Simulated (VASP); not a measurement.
Calculation: rev-vdW-DF2, VASP's PBE PAW potentials (set 64) (plane waves; VASP).

VASP input:

**KPOINTS**
```
Automatic mesh
0
Gamma
6 6 4
0 0 0
```

File POSCAR:
```
CdI2
1
    2.1345608763    -3.6971681835     0.0000000000
    2.1345608763     3.6971681835     0.0000000000
    0.0000000000     0.0000000000     6.9114092328
Cd I
1 2
Direct
  0.0000000000   0.0000000000   0.0000000000
  0.3333330000   0.6666670000   0.2506995738
  0.6666670000   0.3333330000   0.7493004262
```

### INCAR
```
AGGAC = 0.0
ZAB_VDW = -1.8867
PARAM2 = 0.7114
ALGO = Normal   # blocked Davidson
EDIFFG = -0.01   # ionic stop
EDIFF = 1E-7   # SCF stop (eV)
PREC = Accurate
LUSE_VDW = T
PARAM1 = 0.1234568
ENCUT = 520   # plane-wave cut-off (eV)
SIGMA = 0.05   # width (eV)
NELM = 100   # most electronic steps
SYSTEM = CdI2
LCHARG = F
LWAVE = F
LREAL = F
IBRION = 2
LASPH = T
GGA = MK
ISMEAR = 0   # Gaussian
ISIF = 4   # ions and shape, fixed volume
NSW = 30   # most ionic steps
LMAXMIX = 4   # l cut-off of mixed one-centre charges
```

POTCAR, in this order: Cd I (PBE.64 set). Program: vasp_std.

Output

**OSZICAR**
```
       N       E                     dE             d eps       ncg     rms          rms(c)
DAV:   1     0.169238706622E+03    0.16924E+03   -0.11531E+04   816   0.130E+03
DAV:   2     0.101385671845E+02   -0.15910E+03   -0.15621E+03   979   0.277E+02
DAV:   3     0.565819607573E+00   -0.95727E+01   -0.95560E+01   937   0.691E+01
DAV:   4     0.418654306339E+00   -0.14717E+00   -0.14715E+00  1171   0.796E+00
DAV:   5     0.416895023755E+00   -0.17593E-02   -0.17593E-02  1106   0.733E-01    0.617E+00
DAV:   6     0.745180127462E+00    0.32829E+00   -0.76309E-01   859   0.905E+00    0.519E+00
DAV:   7     0.769121385325E+00    0.23941E-01   -0.22239E-01   918   0.304E+00    0.219E+00
DAV:   8     0.769351012787E+00    0.22963E-03   -0.26677E-02   886   0.196E+00    0.362E-01
DAV:   9     0.769474539500E+00    0.12353E-03   -0.30716E-03  1021   0.639E-01    0.116E-01
DAV:  10     0.769446580316E+00   -0.27959E-04   -0.33120E-04   889   0.193E-01    0.359E-02
DAV:  11     0.769433804821E+00   -0.12775E-04   -0.29440E-05   967   0.487E-02    0.158E-02
DAV:  12     0.769433676563E+00   -0.12826E-06   -0.19225E-06  1057   0.114E-02    0.100E-02
DAV:  13     0.769434007752E+00    0.33119E-06   -0.12974E-06   958   0.103E-02    0.118E-03
DAV:  14     0.769434040125E+00    0.32373E-07   -0.11766E-07   608   0.378E-03
   1 F= 0.76943404E+00 E0= 0.76943404E+00  d E =0.769434E+00
       N       E                     dE             d eps       ncg     rms          rms(c)
DAV:   1     0.769344567569E+00   -0.89440E-04   -0.43599E-03   820   0.457E-01    0.447E-02
DAV:   2     0.769372190133E+00    0.27623E-04   -0.10611E-04   860   0.798E-02    0.224E-02
DAV:   3     0.769386016123E+00    0.13826E-04   -0.14204E-05   919   0.296E-02    0.112E-02
DAV:   4     0.769388689909E+00    0.26738E-05   -0.53836E-06   969   0.180E-02    0.300E-03
DAV:   5     0.769388710715E+00    0.20806E-07   -0.41964E-07   866   0.562E-03
   2 F= 0.76938871E+00 E0= 0.76938871E+00  d E =-.453294E-04
       N       E                     dE             d eps       ncg     rms          rms(c)
DAV:   1     0.768907560819E+00   -0.48113E-03   -0.39289E-02   818   0.137E+00    0.134E-01
DAV:   2     0.769154929225E+00    0.24737E-03   -0.95593E-04   854   0.238E-01    0.670E-02
DAV:   3     0.769278983632E+00    0.12405E-03   -0.12830E-04   924   0.885E-02    0.334E-02
DAV:   4     0.769302282053E+00    0.23298E-04   -0.48018E-05   964   0.536E-02    0.903E-03
DAV:   5     0.769302334459E+00    0.52406E-07   -0.37357E-06   920   0.167E-02    0.529E-03
DAV:   6     0.769302286068E+00   -0.48391E-07   -0.13526E-07   680   0.256E-03
   3 F= 0.76930229E+00 E0= 0.76930229E+00  d E =-.131754E-03
```

**OUTCAR**
```
------------------------ aborting loop because EDIFF is reached ----------------------------------------
  FORCE on cell =-STRESS in cart. coord.  units (eV):
  Direction    XX          YY          ZZ          XY          YZ          ZX
  --------------------------------------------------------------------------------------
  Total       -0.0531088     -0.0531088     -0.0654043      0.0000000      0.0000000      0.0000000
  in kB       -0.7800140     -0.7800141     -0.9606002      0.0000000      0.0000000      0.0000000
  external PRESSURE =      -0.8402094 kB  Pullay stress =       0.0000000 kB
  volume of cell :      109.09
      direct lattice vectors                 reciprocal lattice vectors
     2.136980931 -3.701359841  0.000000000     0.233974947 -0.135085488 -0.000000000
     2.136980931  3.701359841  0.000000000     0.233974947  0.135085488  0.000000000
     0.000000000 -0.000000000  6.895764249    -0.000000000  0.000000000  0.145016559
  FREE ENERGIE OF THE ION-ELECTRON SYSTEM (eV)
  ---------------------------------------------------
  free  energy   TOTEN  =         0.7693022861 eV

  energy  without entropy=        0.7693022861  energy(sigma->0) =        0.76930229

 reached required accuracy - stopping structural energy minimisation
```
(Selected blocks of OUTCAR.)

CONTCAR:
```
CdI2
   1.00000000000000
     2.1369809308127872   -3.7013598408070640    0.0000000000000000
     2.1369809308127872    3.7013598408070640    0.0000000000000000
     0.0000000000000000   -0.0000000000000000    6.8957642494721032
  Cd              I
     1     2
Direct
     0.0000000000000000    0.0000000000000000    1.0000000000000000
     0.3333330000000032    0.6666669999999968    0.2511003572575239
     0.6666669999999968    0.3333330000000032    0.7488996427424761
```

The compound is CdI2 in the 1T layered structure. This run relaxes it. Symmetry was kept, so distortions that lower it aren't found.
